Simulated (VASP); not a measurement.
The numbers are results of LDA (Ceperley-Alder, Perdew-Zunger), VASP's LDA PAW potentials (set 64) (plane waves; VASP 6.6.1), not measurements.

A VASP calculation is set up with these files.

### POSCAR
```
TiN
1
    0.0000000000     2.0881107318     2.0881107318
    2.0881107318     0.0000000000     2.0881107318
    2.0881107318     2.0881107318     0.0000000000
Ti N
1 1
Direct
  0.0000000000   0.0000000000   0.0000000000
  0.5000000000   0.5000000000   0.5000000000
```

INCAR:
```
SYSTEM = TiN
PREC = Accurate; ENCUT = 620; LREAL = F
LASPH = T
EDIFF = 1E-6; NELM = 100; ALGO = Normal
LMAXMIX = 4
ISMEAR = 1; SIGMA = 0.1
IBRION = 2; NSW = 40; ISIF = 3
EDIFFG = -0.02; PSTRESS = 50
LWAVE = F; LCHARG = F
```

### KPOINTS
```
Automatic mesh
0
Gamma
15 15 15
0 0 0
```

POTCAR, in this order: Ti_sv N (LDA.64 set). Program: vasp_std.

The run wrote:

OSZICAR:
```
       N       E                     dE             d eps       ncg     rms          rms(c)
DAV:   1     0.152569410168E+03    0.15257E+03   -0.98640E+03  2880   0.191E+03
DAV:   2    -0.134608038513E+02   -0.16603E+03   -0.15952E+03  3056   0.446E+02
DAV:   3    -0.261389228835E+02   -0.12678E+02   -0.12383E+02  3528   0.118E+02
DAV:   4    -0.267094469172E+02   -0.57052E+00   -0.56894E+00  3992   0.240E+01
DAV:   5    -0.267287167872E+02   -0.19270E-01   -0.19269E-01  3736   0.365E+00    0.192E+01
DAV:   6    -0.220222920844E+02    0.47064E+01   -0.30852E+01  3416   0.725E+01    0.691E+00
DAV:   7    -0.217125488395E+02    0.30974E+00   -0.32218E+00  3376   0.236E+01    0.523E+00
DAV:   8    -0.217551120660E+02   -0.42563E-01   -0.94461E-01  3092   0.139E+01    0.371E+00
DAV:   9    -0.216768498526E+02    0.78262E-01   -0.20582E-01  3108   0.715E+00    0.100E+00
DAV:  10    -0.216752138891E+02    0.16360E-02   -0.75878E-02  3096   0.423E+00    0.700E-01
DAV:  11    -0.216726691544E+02    0.25447E-02   -0.11066E-02  3052   0.166E+00    0.115E-01
DAV:  12    -0.216726107599E+02    0.58394E-04   -0.95312E-04  4452   0.446E-01    0.396E-02
DAV:  13    -0.216726023868E+02    0.83732E-05   -0.96865E-05  3468   0.137E-01    0.781E-03
DAV:  14    -0.216726025087E+02   -0.12190E-06   -0.32440E-06  3048   0.208E-02
   1 F= -.21104339E+02 E0= -.21104434E+02  d E =-.211043E+02
       N       E                     dE             d eps       ncg     rms          rms(c)
DAV:   1    -0.219281100883E+02   -0.25551E+00   -0.76120E+00  2892   0.451E+01    0.536E+00
DAV:   2    -0.216598752331E+02    0.26823E+00   -0.92402E-01  3016   0.166E+01    0.143E+00
DAV:   3    -0.216297482526E+02    0.30127E-01   -0.17469E-01  3476   0.374E+00    0.404E-01
DAV:   4    -0.216320283995E+02   -0.22801E-02   -0.44397E-02  3380   0.246E+00    0.358E-01
DAV:   5    -0.216353644191E+02   -0.33360E-02   -0.46496E-03  4168   0.694E-01    0.224E-01
DAV:   6    -0.216382573635E+02   -0.28929E-02   -0.37119E-03  3376   0.454E-01    0.202E-01
DAV:   7    -0.216391503813E+02   -0.89302E-03   -0.21780E-03  4448   0.510E-01    0.293E-02
DAV:   8    -0.216392159502E+02   -0.65569E-04   -0.10513E-04  3740   0.106E-01    0.141E-02
DAV:   9    -0.216392195008E+02   -0.35507E-05   -0.25676E-05  3788   0.441E-02    0.739E-03
DAV:  10    -0.216392196653E+02   -0.16443E-06   -0.17257E-06  2352   0.135E-02
   2 F= -.21094724E+02 E0= -.21094804E+02  d E =0.961481E-02
       N       E                     dE             d eps       ncg     rms          rms(c)
DAV:   1    -0.217882620850E+02   -0.14904E+00   -0.31378E+00  2888   0.299E+01    0.349E+00
DAV:   2    -0.216770023818E+02    0.11126E+00   -0.46184E-01  3016   0.112E+01    0.923E-01
DAV:   3    -0.216640657622E+02    0.12937E-01   -0.83798E-02  3372   0.265E+00    0.309E-01
DAV:   4    -0.216650745223E+02   -0.10088E-02   -0.22497E-02  3196   0.170E+00    0.224E-01
DAV:   5    -0.216666523066E+02   -0.15778E-02   -0.26237E-03  4288   0.481E-01    0.165E-01
DAV:   6    -0.216673248720E+02   -0.67257E-03   -0.42848E-04  3332   0.164E-01    0.139E-01
DAV:   7    -0.216684231997E+02   -0.10983E-02   -0.21002E-03  4388   0.368E-01    0.669E-03
DAV:   8    -0.216684429932E+02   -0.19793E-04   -0.13971E-04  3360   0.796E-02    0.129E-02
DAV:   9    -0.216684493195E+02   -0.63263E-05   -0.17935E-05  4208   0.360E-02    0.112E-02
DAV:  10    -0.216684481945E+02    0.11250E-05   -0.59668E-06  2932   0.234E-02    0.148E-03
DAV:  11    -0.216684482033E+02   -0.88487E-08   -0.12231E-07  1456   0.469E-03
   3 F= -.21108907E+02 E0= -.21108996E+02  d E =-.456782E-02
```

File OUTCAR:
```
------------------------ aborting loop because EDIFF is reached ----------------------------------------
  FORCE on cell =-STRESS in cart. coord.  units (eV):
  Direction    XX          YY          ZZ          XY          YZ          ZX
  --------------------------------------------------------------------------------------
  Total        0.5528145      0.5528145      0.5528145      0.0000000     -0.0000000      0.0000000
  in kB       49.3988628     49.3988628     49.3988628      0.0000000     -0.0000000      0.0000000
  external PRESSURE =      -0.6011372 kB  Pullay stress =      50.0000000 kB
  volume of cell :       17.93
      direct lattice vectors                 reciprocal lattice vectors
    -0.000000000  2.077372328  2.077372328    -0.240688678  0.240688678  0.240688678
     2.077372328 -0.000000000  2.077372328     0.240688678 -0.240688678  0.240688678
     2.077372328  2.077372328  0.000000000     0.240688678  0.240688678 -0.240688678
 POSITION                                       TOTAL-FORCE (eV/Angst)
 -----------------------------------------------------------------------------------
      0.00000      0.00000      0.00000        -0.000000     -0.000000     -0.000000
      2.07737      2.07737      2.07737         0.000000      0.000000      0.000000
 -----------------------------------------------------------------------------------
    total drift:                                0.000000     -0.000000     -0.000000
  FREE ENERGIE OF THE ION-ELECTRON SYSTEM (eV)
  ---------------------------------------------------
  free  energy   TOTEN  =       -21.6684482033 eV

  energy  without entropy=      -21.6687158105  energy(sigma->0) =      -21.66853741
  enthalpy is  TOTEN    =       -21.1089065207 eV   P V=        0.5595416826

 reached required accuracy - stopping structural energy minimisation
```
(Selected blocks of OUTCAR.)

### CONTCAR
```
TiN
   1.00000000000000
    -0.0000000000000000    2.0773723283460201    2.0773723283460201
     2.0773723283460201   -0.0000000000000000    2.0773723283460201
     2.0773723283460201    2.0773723283460201    0.0000000000000000
  Ti              N
     1     1
Direct
     0.0000000000000000    0.0000000000000000    0.0000000000000000
     0.5000000000000000    0.5000000000000000    0.5000000000000000
```

The compound is TiN in the rock salt structure. This run relaxes it under an external pressure of 5 GPa. Symmetry was kept, so distortions that lower it aren't found. The electron count is odd and the run is not spin-polarised, which forces a metal.
